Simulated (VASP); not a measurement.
# Ta3W (Fm-3m) in VASP: further runs, part 2 of 2

VASP 6.6.1.

**4. Single point, PBEsol**

This run uses another cell than the first one, of 17.06 Å³/atom, 1.015 times its volume.

Contents of INCAR:

```
PREC = Accurate
ENCUT = 520
EDIFF = 1E-6
ISMEAR = 1
SIGMA = 0.05
LREAL = F
LASPH = T
NELM = 100
ALGO = Normal
ISIF = 2
LWAVE = F
LCHARG = F
GGA = PS
NBANDS = 32
```

Contents of KPOINTS:

```
Automatic mesh
0
Gamma
  7 7 7
```

Contents of POSCAR:

```
Ta3W
1.0
    0.0000000000      3.2432582616      3.2432582616
    3.2432582616      0.0000000000      3.2432582616
    3.2432582616      3.2432582616      0.0000000000
W Ta
1 3
Direct
    0.0000000000      0.0000000000      0.0000000000
    0.5000000000      0.5000000000      0.5000000000
    0.2500000000      0.2500000000      0.2500000000
    0.7500000000      0.7500000000      0.7500000000
```

Potentials or basis: VASP PAW PBE potentials, release 64 (W_sv, Ta_pv).

On the command line:

```
$ cat potpaw_PBE.64/W_sv/POTCAR potpaw_PBE.64/Ta_pv/POTCAR > POTCAR
$ mpirun -np 1 vasp_std > vasp.out
```

OUTCAR:

```text
PREC = Accurate
   ENCUT = 520
   EDIFF = 1E-6
   ISMEAR = 1
   LREAL = F
   LASPH = T
   NELM = 100
   ISIF = 2
   GGA = PS

 ion  position               nearest neighbor table
   1  0.000  0.000  0.000-   3 2.81   4 2.81   4 2.81   4 2.81   4 2.81   3 2.81   3 2.81   3 2.81
                             2 3.24   2 3.24   2 3.24   2 3.24   2 3.24   2 3.24
   2  0.500  0.500  0.500-   3 2.81   4 2.81   3 2.81   3 2.81   3 2.81   4 2.81   4 2.81   4 2.81
                             1 3.24   1 3.24   1 3.24   1 3.24   1 3.24   1 3.24
   3  0.250  0.250  0.250-   1 2.81   2 2.81   1 2.81   1 2.81   1 2.81   2 2.81   2 2.81   2 2.81
                             4 3.24   4 3.24   4 3.24   4 3.24   4 3.24   4 3.24
   4  0.750  0.750  0.750-   1 2.81   2 2.81   2 2.81   2 2.81   2 2.81   1 2.81   1 2.81   1 2.81
                             3 3.24   3 3.24   3 3.24   3 3.24   3 3.24   3 3.24

  LATTYP: Found a face centered cubic cell.
 ALAT       =     6.4865165232

  Lattice vectors:

 A1 = (   0.0000000000,   3.2432582616,   3.2432582616)
 A2 = (   3.2432582616,   0.0000000000,   3.2432582616)
 A3 = (   3.2432582616,   3.2432582616,   0.0000000000)

Analysis of symmetry for initial positions (statically):
=====================================================================
 Subroutine PRICEL returns:
 Original cell was already a primitive cell.

 Routine SETGRP: Setting up the symmetry group for a
 face centered cubic supercell.

 Subroutine GETGRP returns: Found 48 space group operations
 (whereof 48 operations were pure point group operations)
 out of a pool of 48 trial point group operations.

The static configuration has the point symmetry O_h .

Analysis of symmetry for dynamics (positions and initial velocities):
=====================================================================
 Subroutine PRICEL returns:
 Original cell was already a primitive cell.

 Routine SETGRP: Setting up the symmetry group for a
 face centered cubic supercell.

 Subroutine GETGRP returns: Found 48 space group operations
 (whereof 48 operations were pure point group operations)
 out of a pool of 48 trial point group operations.

The dynamic configuration has the point symmetry O_h .

 Subroutine INISYM returns: Found 48 space group operations
 (whereof 48 operations are pure point group operations),
 and found     1 'primitive' translations

----------------------------------------------------------------------------------------

                                     Primitive cell

  volume of cell :      68.2299

  direct lattice vectors                    reciprocal lattice vectors
     0.000000000  3.243258262  3.243258262    -0.154165953  0.154165953  0.154165953
     3.243258262  0.000000000  3.243258262     0.154165953 -0.154165953  0.154165953
     3.243258262  3.243258262  0.000000000     0.154165953  0.154165953 -0.154165953

  length of vectors
     4.586659820  4.586659820  4.586659820     0.267023263  0.267023263  0.267023263

  position of ions in fractional coordinates (direct lattice)
     0.000000000  0.000000000  0.000000000
     0.500000000  0.500000000  0.500000000
     0.250000000  0.250000000  0.250000000
     0.750000000  0.750000000  0.750000000

  ion indices of the primitive-cell ions
   primitive index   ion index
                 1           1
                 2           2
                 3           3
[... 29 lines left out ...]
            Coordinates               Weight
  0.000000  0.000000  0.000000      1.000000
  0.142857  0.000000  0.000000      8.000000
  0.285714  0.000000  0.000000      8.000000
  0.428571  0.000000  0.000000      8.000000
  0.142857  0.142857  0.000000      6.000000
  0.285714  0.142857  0.000000     24.000000
[... 12 lines left out ...]
 -0.428571  0.428571  0.142857     24.000000
 -0.285714  0.428571  0.142857     24.000000
   k-points           NKPTS =     20   k-points in BZ     NKDIM =     20   number of bands    NBANDS=     32
   number of dos      NEDOS =    301   number of ions     NIONS =      4
   total plane-waves  NPLWV =  46656
   dimension x,y,z NGX =    36 NGY =   36 NGZ =   36
   dimension x,y,z NGXF=    72 NGYF=   72 NGZF=   72
   ions per type =               1   3
   NGX,Y,Z   is equivalent  to a cutoff of  13.05, 13.05, 13.05 a.u.
   NGXF,Y,Z  is equivalent  to a cutoff of  26.10, 26.10, 26.10 a.u.
 SYSTEM =  unknown system
   PREC   = accura    normal or accurate (medium, high low for compatibility)
   ISTART =      0    job   : 0-new  1-cont  2-samecut
   ICHARG =      2    charge: 1-file 2-atom 10-const
   ISPIN  =      1    spin polarized calculation?
   LNONCOLLINEAR =      F non collinear calculations
   LSORBIT =      F    spin-orbit coupling
   LASPH  =      T    aspherical Exc in radial PAW
   ENCUT  =  520.0 eV  38.22 Ry    6.18 a.u.   8.53  8.53  8.53*2*pi/ulx,y,z
   NELM   =    100;   NELMIN=  2; NELMDL= -5     # of ELM steps
   EDIFF  = 0.1E-05   stopping-criterion for ELM
   LREAL  =      F    real-space projection
   EDIFFG = 0.1E-04   stopping-criterion for IOM
   NSW    =      0    number of steps for IOM
   IBRION =     -1    ionic relax: 0-MD 1-quasi-New 2-CG
   NFREE  =      0    steps in history (QN), initial steepest desc. (CG)
   ISIF   =      2    stress and relaxation
   ISYM   =      2    0-nonsym 1-usesym 2-fastsym
   POTIM  = 0.5000    time-step for ionic-motion
   TEBEG  =    0.0;   TEEND  =   0.0 temperature during run
   PSTRESS=    0.0 pullay stress
   NELECT =      47.0000    total number of electrons
   NUPDOWN=      -1.0000    fix difference up-down
   EMIN   =  10.00;   EMAX   =-10.00  energy-range for DOS
   EFERMI =   0.00;   METHOD = LEGACY
   ISMEAR =     1;   SIGMA  =   0.05  broadening in eV -4-tet -1-fermi 0-gaus
   EFERMI_NEDOS =   21; number of points for ismear=-14 and -15
   IALGO  =     38    algorithm
   IMIX   =      4    mixing-type and parameters
     AMIX     =   0.40;   BMIX     =  1.00
     AMIX_MAG =   1.60;   BMIX_MAG =  1.00
  volume/ion in A,a.u.               =      17.06       115.11
  Fermi-wavevector in a.u.,A,eV,Ry     =   1.445826  2.732214 28.441779  2.090412
  Thomas-Fermi vector in A             =   2.563964
   LORBIT       =      0    0 simple, 1 ext, 2 COOP (PROOUT), +10 PAW based schemes
   GGA     = PS    functional components
   LHFCALC =     F    Hartree Fock is set to
   AEXX    =    0.0000 exact exchange contribution
   IVDW    =     0    specifies the selected vdW correction
   LEPSILON=     F    determine dielectric tensor
   LRPA    =     F    only Hartree local field effects (RPA)
 non-spin polarized calculation
 Methfessel and Paxton  Order N= 1 SIGMA  =   0.05
  energy-cutoff  :      520.00
  volume of cell :       68.23
 maximum number of plane-waves:      1862
 NGX is ok and might be reduce to    36
   NGX = 17   NGY = 17   NGZ = 17

 number of electron      46.9999997 magnetization

 Free energy of the ion-electron system (eV)
  ---------------------------------------------------
  ext. energy  EPLUGINS =         0.00000000
  ---------------------------------------------------
  free energy    TOTEN  =       -51.62741013 eV

  energy without entropy =      -51.62699921  energy(sigma->0) =      -51.62727315

 E-fermi :   6.6617     XC(G=0): -13.0937

 val. band max:        6.6321353347   @ k =  -0.4286   0.2857   0.1429
 cond. band min:       6.6636754324   @ k =   0.4286   0.2857   0.0000
 fundamental gap:      0.0315400976
 Fermi energy:         6.6616588394

 k-point     1 :       0.0000    0.0000    0.0000
  band No.  band energies     occupation
      1     -66.4484      2.00000
      2     -30.7010      2.00000
      3     -30.7010      2.00000
      4     -30.7010      2.00000
      5     -27.0572      2.00000
      6     -27.0572      2.00000
[... 689 lines left out ...]
     31      11.4905      0.00000
     32      11.7873      0.00000

------------------------ aborting loop because EDIFF is reached ----------------------------------------

  FORCE on cell =-STRESS in cart. coord.  units (eV):
  Direction    XX          YY          ZZ          XY          YZ          ZX
  --------------------------------------------------------------------------------------
  -------------------------------------------------------------------------------------
  Total        0.0860079      0.0860079      0.0860079      0.0000000     -0.0000000      0.0000000
  in kB        2.0196408      2.0196408      2.0196408      0.0000000     -0.0000000      0.0000000
  external PRESSURE =       2.0196408 kB  Pullay stress =       0.0000000 kB

 VOLUME and BASIS-vectors are now :
 -----------------------------------------------------------------------------
  energy-cutoff  :      520.00
  volume of cell :       68.23
      direct lattice vectors                 reciprocal lattice vectors
     0.000000000  3.243258262  3.243258262    -0.154165953  0.154165953  0.154165953
     3.243258262  0.000000000  3.243258262     0.154165953 -0.154165953  0.154165953
     3.243258262  3.243258262  0.000000000     0.154165953  0.154165953 -0.154165953

 POSITION                                       TOTAL-FORCE (eV/Angst)
 -----------------------------------------------------------------------------------
      0.00000      0.00000      0.00000         0.000000     -0.000000      0.000000
      3.24326      3.24326      3.24326         0.000000     -0.000000      0.000000
      1.62163      1.62163      1.62163         0.000000      0.000000      0.000000
      4.86489      4.86489      4.86489        -0.000000     -0.000000     -0.000000
 -----------------------------------------------------------------------------------
    total drift:                                0.000000      0.000000      0.000000

  FREE ENERGIE OF THE ION-ELECTRON SYSTEM (eV)
  ---------------------------------------------------
  free  energy   TOTEN  =       -51.6274101253 eV

  energy  without entropy=      -51.6269992114  energy(sigma->0) =      -51.62727315
```

Wall time 24 s (1 thread of Intel Xeon Platinum 8559C (Emerald Rapids), shared host); peak memory 0.21 GiB.

What came out:

```yaml
Free_energy: -51.6274 eV
Pressure: 0.2 GPa
```

Levels at points of the mesh, in eV from the Fermi level:
| k point | band 21 | band 22 | band 23 | band 24 | band 25 | band 26 |
| --- | --- | --- | --- | --- | --- | --- |
| (0.00, 0.00, 0.00) | -1.35 | -1.35 | 0.50 | 0.50 | 0.50 | 3.62 |

Caveat: the PAW data sets were made with another functional, which shifts forces and pressure a little; spin-orbit coupling is left out, which moves the levels of the heavy elements.

**5. Single point, PBEsol**

This run uses another cell than the first one, of 17.31 Å³/atom, 1.030 times its volume.

Contents of INCAR:

```
SYSTEM = Ta3W
ALGO = Normal ; EDIFF = 1E-6
ENCUT = 520 ; GGA = PS
ISIF = 2 ; ISMEAR = 1
LASPH = .True. ; LCHARG = .True.
LELF = .True. ; LREAL = .False.
LVHAR = .True. ; LWAVE = .False.
NBANDS = 32 ; NELM = 60
PREC = Accurate ; SIGMA = 0.05
```

Contents of KPOINTS:

```
k-points
0
Gamma
  7 7 7
  0 0 0
```

Contents of POSCAR:

```
Ta3W
1.0
    0.0000000000      3.2593941404      3.2593941404
    3.2593941404      0.0000000000      3.2593941404
    3.2593941404      3.2593941404      0.0000000000
W Ta
1 3
Direct
    0.0000000000      0.0000000000      0.0000000000
    0.5000000000      0.5000000000      0.5000000000
    0.2500000000      0.2500000000      0.2500000000
    0.7500000000      0.7500000000      0.7500000000
```

On the command line:

```
$ cat potpaw_PBE.64/W_sv/POTCAR potpaw_PBE.64/Ta_pv/POTCAR > POTCAR
$ mpirun -np 1 vasp_std > vasp.out
```

Wall time 25 s (1 thread of Intel Xeon Platinum 8559C (Emerald Rapids), shared host); peak memory 0.22 GiB.

It converged, with:

* Free energy: -51.6181 eV
* Pressure: -3.2 GPa

Levels at points of the mesh, in eV from the Fermi level:
| k point | band 21 | band 22 | band 23 | band 24 | band 25 | band 26 |
| --- | --- | --- | --- | --- | --- | --- |
| (0.00, 0.00, 0.00) | -1.34 | -1.34 | 0.50 | 0.50 | 0.50 | 3.56 |

Caveat: the PAW data sets were made with another functional, which shifts forces and pressure a little; spin-orbit coupling is left out, which moves the levels of the heavy elements.

**6. Relaxation of cell and atoms, PBEsol**

This run uses another cell than the first one, of 17.06 Å³/atom, 1.015 times its volume.

Contents of INCAR:

```
SYSTEM = Ta3W
PREC = Accurate
ENCUT = 600
EDIFF = 1E-7
ISMEAR = 1
SIGMA = 0.05
LREAL = .FALSE.
LASPH = .TRUE.
NELM = 100
ALGO = Normal
ISIF = 3
LWAVE = .FALSE.
LCHARG = .FALSE.
GGA = PS
IBRION = 2
NSW = 80
EDIFFG = -0.02
```

Contents of KPOINTS:

```
Automatic mesh
0
G
  7 7 7
  0 0 0
```

Contents of POSCAR:

```
Ta3W
1.0
    0.0000000000      3.2432582616      3.2432582616
    3.2432582616      0.0000000000      3.2432582616
    3.2432582616      3.2432582616      0.0000000000
W Ta
1 3
Direct
    0.0000000000      0.0000000000      0.0000000000
    0.5000000000      0.5000000000      0.5000000000
    0.2500000000      0.2500000000      0.2500000000
    0.7500000000      0.7500000000      0.7500000000
```

Potentials or basis: VASP PAW PBE potentials, release 64 (W_sv, Ta_pv).

On the command line:

```
$ cat potpaw_PBE.64/W_sv/POTCAR potpaw_PBE.64/Ta_pv/POTCAR > POTCAR
$ mpirun -np 1 vasp_std > vasp.out
```

Wall time 94 s (1 thread of Intel Xeon Platinum 8375C at 2.90GHz (Ice Lake), shared host); peak memory 0.26 GiB.

The run converged. Its results:

| Property | Result |
| --- | --- |
| Free energy | -51.6283 eV |
| Relaxed volume | 17.07 Å³/atom |
| Relaxed cell | a = 4.588 Å, b = 4.588 Å, c = 4.588 Å, α = 60.00°, β = 60.00°, γ = 60.00° |
| Space group after relaxing (to 0.05 Å) | Fm-3m (No. 225) |
| Energy gained by relaxing | 0.0 meV/atom |
| Ionic steps | 3 |
| Pressure after relaxing | 0.0 GPa |

Final structure:
```cif
data_structure
_symmetry_space_group_name_H-M 'P 1'
_symmetry_Int_Tables_number 1
_cell_length_a 4.5882
_cell_length_b 4.5882
_cell_length_c 4.5882
_cell_angle_alpha 60.000
_cell_angle_beta 60.000
_cell_angle_gamma 60.000
_cell_volume 68.30
loop_
_atom_site_label
_atom_site_type_symbol
_atom_site_fract_x
_atom_site_fract_y
_atom_site_fract_z
_atom_site_occupancy
W1 W 0.00000 0.00000 0.00000 1
Ta1 Ta 0.50000 0.50000 0.50000 1
Ta2 Ta 0.25000 0.25000 0.25000 1
Ta3 Ta 0.75000 0.75000 0.75000 1
```

Levels at points of the mesh, in eV from the Fermi level:
```
           k point  band 19  band 20  band 21  band 22  band 23  band 24  band 25  band 26  band 27  band 28
(0.00, 0.00, 0.00)    -1.54    -1.35    -1.35    -1.35     0.50     0.50     0.50     3.62     3.62     4.87
```

Caveat: the PAW data sets were made with another functional, which shifts forces and pressure a little; spin-orbit coupling is left out, which moves the levels of the heavy elements.

**7. Overview**

```csv
task,cell,cutoff (eV),gap on the mesh (eV),pressure (GPa)
single point,"a = 4.564 Å, angles 60.0°, 4 atoms",520,none,3.9
single point,"a = 4.587 Å, angles 60.0°, 4 atoms",520,none,0.2
single point,"a = 4.609 Å, angles 60.0°, 4 atoms",520,none,-3.2
relaxation of cell and atoms,"relaxed from a = 4.587 Å, angles 60.0°, 4 atoms",600,none,0.0
```

Alike in all rows: level PBEsol; potentials or basis VASP PAW PBE potentials, release 64 (W_sv, Ta_pv); no spin polarisation; k mesh 7 × 7 × 7; smearing methfessel-paxton 0.05 eV.

Caveats: the PAW data sets were made with another functional, which shifts forces and pressure a little; spin-orbit coupling is left out, which moves the levels of the heavy elements.

Total energies depend on the potentials used, so only differences within one code and one set of settings carry meaning.
